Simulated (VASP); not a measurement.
All values below come from modified Becke-Johnson potential (mBJ), VASP's LDA PAW potentials (set 64) (plane waves; VASP).

VASP ran on this input.

**POSCAR**
```
HgTe
1.0
  6.2385261274   0.0000000000   0.0000000000
  0.0000000000   4.4280498388   0.0000000000
  0.0000000000   0.0000000000   4.7002227678
Hg Te
2 2
Cartesian
  0.0451196673   0.0000000000   0.0000000000
  3.1643827310   2.2140249194   2.3501113839
  1.5145118645   0.0000000000   2.3501113839
  4.6337749282   2.2140249194   0.0000000000
```

**KPOINTS_OPT**
```
k-points along high-symmetry lines
15
Line-mode
Reciprocal
  0.000000   0.000000   0.000000 ! GAMMA
  0.500000   0.500000   0.000000 ! S

  0.000000   0.000000   0.000000 ! GAMMA
  0.000000   0.000000   0.500000 ! Z

  0.000000   0.000000   0.000000 ! GAMMA
  0.500000   0.000000   0.000000 ! X

  0.000000   0.000000   0.000000 ! GAMMA
  0.000000   0.500000   0.000000 ! Y

  0.000000   0.000000   0.000000 ! GAMMA
  0.500000   0.000000   0.500000 ! U

  0.000000   0.000000   0.000000 ! GAMMA
  0.000000   0.500000   0.500000 ! T

  0.500000   0.500000   0.000000 ! S
  0.500000   0.500000   0.500000 ! R

  0.000000   0.000000   0.500000 ! Z
  0.500000   0.500000   0.500000 ! R
```

File KPOINTS:
```
Automatic mesh
0
gamma
5 7 7
```

### INCAR
```
SYSTEM = HgTe
PREC = Accurate; ENCUT = 400; LREAL = .False.
LASPH = .True.
EDIFF = 1E-6; NELM = 200; ALGO = Normal
LMAXMIX = 6; LMIXTAU = .True.
ISMEAR = 0; SIGMA = 0.05
METAGGA = MBJ
ISIF = 0
LWAVE = .False.; LCHARG = .False.; LORBIT = 11
```

POTCAR, in this order: Hg Te (LDA.64 set). Program: vasp_std. Read from the step before: WAVECAR.

The run wrote:

### OUTCAR
```
 ion  position               nearest neighbor table
   1  0.007  0.000  0.000-   4 2.76   4 2.76   3 2.77   3 2.77
   2  0.507  0.500  0.500-   3 2.76   3 2.76   4 2.77   4 2.77
   3  0.243  0.000  0.500-   2 2.76   2 2.76   1 2.77   1 2.77
   4  0.743  0.500  0.000-   1 2.76   1 2.76   2 2.77   2 2.77
  LATTYP: Found a simple orthorhombic cell.
 ALAT       =     4.4280498388
 B/A-ratio  =     1.0614656426
 C/A-ratio  =     1.4088653819
 Subroutine PRICEL returns following result:
  LATTYP: Found a body centered orthorhombic cell.
 ALAT       =     4.4280498388
 B/A-ratio  =     1.0614656426
 C/A-ratio  =     1.4088653819
 Subroutine GETGRP returns: Found  4 space group operations
The static configuration has the point symmetry C_2v.
The dynamic configuration has the point symmetry C_2v.
 Subroutine INISYM returns: Found  4 space group operations
 Subroutine IBZKPT returns following result:
 Found     48 irreducible k-points:

 Following reciprocal coordinates:
            Coordinates               Weight
  0.000000  0.000000  0.000000      1.000000
  0.200000  0.000000  0.000000      2.000000
  0.400000  0.000000  0.000000      2.000000
  0.000000  0.142857  0.000000      2.000000
  0.200000  0.142857  0.000000      4.000000
  0.400000  0.142857  0.000000      4.000000
  0.000000  0.285714  0.000000      2.000000
  0.200000  0.285714  0.000000      4.000000
  0.400000  0.285714  0.000000      4.000000
  0.000000  0.428571  0.000000      2.000000
  0.200000  0.428571  0.000000      4.000000
  0.400000  0.428571  0.000000      4.000000
  0.000000  0.000000  0.142857      2.000000
  0.200000  0.000000  0.142857      4.000000
  0.400000  0.000000  0.142857      4.000000
  0.000000  0.142857  0.142857      4.000000
  0.200000  0.142857  0.142857      8.000000
...
```

**OSZICAR**
```
       N       E                     dE             d eps       ncg     rms          rms(c)
DAV:   1    -0.783324392798E+03   -0.78332E+03   -0.40820E+00  2112   0.213E+01    0.838E+00
DAV:   2    -0.783138957603E+03    0.18544E+00   -0.18110E+00  2142   0.905E+00    0.468E+00
DAV:   3    -0.782848672585E+03    0.29029E+00   -0.27096E-01  2262   0.371E+00    0.381E+00
DAV:   4    -0.782111167640E+03    0.73750E+00   -0.12316E+00  2130   0.885E+00    0.368E+00
DAV:   5    -0.782347166118E+03   -0.23600E+00   -0.61479E-01  2112   0.685E+00    0.128E+00
DAV:   6    -0.782170839303E+03    0.17633E+00   -0.14812E-02  2208   0.999E-01    0.218E-01
DAV:   7    -0.782021486236E+03    0.14935E+00   -0.30127E-02  2160   0.986E-01    0.433E-01
DAV:   8    -0.782054924760E+03   -0.33439E-01   -0.93319E-03  2262   0.581E-01    0.979E-02
DAV:   9    -0.782021088365E+03    0.33836E-01   -0.21734E-03  2154   0.270E-01    0.124E-01
DAV:  10    -0.782060352576E+03   -0.39264E-01   -0.94408E-04  2172   0.221E-01    0.122E-01
DAV:  11    -0.782050792079E+03    0.95605E-02   -0.24275E-04  2136   0.135E-01    0.358E-02
DAV:  12    -0.782045739428E+03    0.50527E-02   -0.15967E-04  2208   0.102E-01    0.343E-02
DAV:  13    -0.782041184376E+03    0.45551E-02   -0.37335E-05  2226   0.482E-02    0.106E-02
DAV:  14    -0.782041826793E+03   -0.64242E-03   -0.60406E-06  2340   0.159E-02    0.119E-02
DAV:  15    -0.782039365600E+03    0.24612E-02   -0.20562E-06  1802   0.116E-02    0.691E-03
DAV:  16    -0.782039451553E+03   -0.85953E-04   -0.92409E-07  1344   0.966E-03    0.203E-03
DAV:  17    -0.782039686394E+03   -0.23484E-03   -0.35652E-07  1092   0.420E-03    0.741E-04
DAV:  18    -0.782039768175E+03   -0.81781E-04   -0.53905E-08  1110   0.156E-03    0.536E-04
DAV:  19    -0.782039745688E+03    0.22487E-04   -0.13808E-08  1098   0.855E-04    0.619E-04
DAV:  20    -0.782039680297E+03    0.65392E-04   -0.12484E-08  1092   0.697E-04    0.894E-04
DAV:  21    -0.782039800582E+03   -0.12029E-03   -0.24800E-08  1068   0.107E-03    0.462E-04
DAV:  22    -0.782039824858E+03   -0.24276E-04   -0.56327E-09  1074   0.537E-04    0.583E-04
DAV:  23    -0.782039815649E+03    0.92091E-05   -0.58430E-10  1074   0.134E-04    0.661E-04
DAV:  24    -0.782039828525E+03   -0.12876E-04   -0.49755E-10  1074   0.162E-04    0.592E-04
DAV:  25    -0.782039838869E+03   -0.10344E-04   -0.16114E-10  1062   0.109E-04    0.522E-04
DAV:  26    -0.782039887286E+03   -0.48417E-04   -0.40583E-10  1074   0.153E-04    0.282E-04
DAV:  27    -0.782039897752E+03   -0.10466E-04   -0.15111E-10  1062   0.998E-05    0.244E-04
DAV:  28    -0.782039904536E+03   -0.67839E-05   -0.36263E-11  1074   0.401E-05    0.192E-04
DAV:  29    -0.782039908339E+03   -0.38034E-05   -0.21532E-11  1074   0.302E-05    0.136E-04
DAV:  30    -0.782039916815E+03   -0.84758E-05   -0.39798E-11  1074   0.456E-05    0.469E-05
DAV:  31    -0.782039921639E+03   -0.48243E-05   -0.20998E-11  1074   0.299E-05    0.182E-05
DAV:  32    -0.782039921272E+03    0.36747E-06   -0.93372E-12  1074   0.217E-05
   1 F= -.78203992E+03 E0= -.78203990E+03  d E =-.334938E-04
       N       E                     dE             ncg
       N       E                     dE             ncg
       N       E                     dE             ncg
```

**OUTCAR**
```
------------------------ aborting loop because EDIFF is reached ----------------------------------------
  volume of cell :      129.84
      direct lattice vectors                 reciprocal lattice vectors
     6.238526127  0.000000000  0.000000000     0.160294271  0.000000000  0.000000000
     0.000000000  4.428049839  0.000000000     0.000000000  0.225833050  0.000000000
     0.000000000  0.000000000  4.700222768     0.000000000  0.000000000  0.212755873
 POSITION                                       TOTAL-FORCE (eV/Angst)
 -----------------------------------------------------------------------------------
      0.04512      0.00000      0.00000        -0.150045     -0.000000     -0.000000
      3.16438      2.21402      2.35011        -0.150045      0.000000     -0.000000
      1.51451      0.00000      2.35011         0.150045     -0.000000      0.000000
      4.63377      2.21402      0.00000         0.150045     -0.000000      0.000000
 -----------------------------------------------------------------------------------
    total drift:                               -0.675827     -0.000000      0.000000
  FREE ENERGIE OF THE ION-ELECTRON SYSTEM (eV)
  ---------------------------------------------------
  free  energy   TOTEN  =      -782.0399212717 eV

  energy  without entropy=     -782.0398877779  energy(sigma->0) =     -782.03990452

     CMBJ =    1.0000

     CMBJA=   -0.0120

     CMBJB=    1.0230

     CMBJE=    0.5000

    CMBJ =    1.2617

 total charge

# of ion       s       p       d       tot
------------------------------------------
    1        0.672   0.423   9.329  10.425
    2        0.672   0.423   9.329  10.425
    3        1.354   2.113   0.041   3.507
    4        1.354   2.113   0.041   3.507
--------------------------------------------------
tot          4.052   5.072  18.740  27.864
```
(Selected blocks of OUTCAR.)

### OUTCAR
```
 val. band max:        3.9042812389   @ k =   0.0000   0.0000   0.0000

 cond. band min:       4.0431768923   @ k =   0.0000   0.0000   0.0000


 Fermi energy:         3.9737392669

 k-point     1 :       0.0000    0.0000    0.0000
  band No.  band energies     occupation
      1      -8.2023      2.00000
      2      -7.4361      2.00000
      3      -3.7763      2.00000
      4      -3.7507      2.00000
      5      -3.7303      2.00000
      6      -3.5108      2.00000
      7      -3.4047      2.00000
      8      -3.3850      2.00000
      9      -3.1720      2.00000
     10      -3.1577      2.00000
     11      -3.0946      2.00000
     12      -2.5979      2.00000
     13      -1.3924      2.00000
     14       1.1911      2.00000
     15       1.7064      2.00000
     16       3.6404      2.00000
     17       3.7494      2.00000
     18       3.9043      1.95054
     19       4.0432      0.04953
     20       5.7590      0.00000
     21       6.9841      0.00000
     22       8.1455      0.00000

 k-point     2 :       0.2000    0.0000    0.0000
  band No.  band energies     occupation
      1      -8.1337      2.00000
      2      -7.5130      2.00000
      3      -3.7458      2.00000
      4      -3.7366      2.00000
      5      -3.7045      2.00000
      6      -3.5194      2.00000
      7      -3.4423      2.00000
      8      -3.4312      2.00000
      9      -3.1672      2.00000
     10      -3.1646      2.00000
     11      -3.1021      2.00000
     12      -2.8753      2.00000
     13      -0.8480      2.00000
     14       1.3760      2.00000
     15       1.8772      2.00000
     16       2.6070      2.00000
     17       3.3068      2.00000
     18       3.6227      2.00000
     19       5.1380      0.00000
     20       5.8130      0.00000
     21       7.1396      0.00000
     22       8.0121      0.00000

 k-point     3 :       0.4000    0.0000    0.0000
  band No.  band energies     occupation
      1      -7.9492      2.00000
...
```

mBJ is a potential without an energy functional, so only the levels count. Unless said otherwise, spin-orbit coupling is left out, though it shifts the bands of the heavy elements here.

The compound is HgTe in the zinc blende structure. This cell is a film held at an in-plane strain of -3 % and -3 %.
